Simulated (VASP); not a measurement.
Energy against volume of Mg₂Ge (antifluorite). All values below come from AM05 GGA, VASP's PBE PAW potentials (set 64) (plane waves; VASP). Numerical set-up: 520 eV cut-off, 6×6×6 Γ-centred mesh, Gaussian smearing of 0.050 eV, potentials Mg Ge_d.

```csv
V (Å³/atom),E (eV/atom)
20.857,-2.88369
21.502,-2.88696
22.147,-2.88387
22.792,-2.87530
```

Fit these four points and predict the energy of the run at 20.211 Å³/atom.

A cubic in V^(−2/3), the third-order Birch-Murnaghan form, passes through the four points with V0 = 21.50 Å³/atom and B0 = 53 GPa, and gives -2.8730 eV/atom there. The run gave -2.8730 eV/atom, -0.0 meV/atom from the fit; all five points give B0 = 53 GPa.

The compound is Mg2Ge in the antifluorite structure. It was relaxed first.
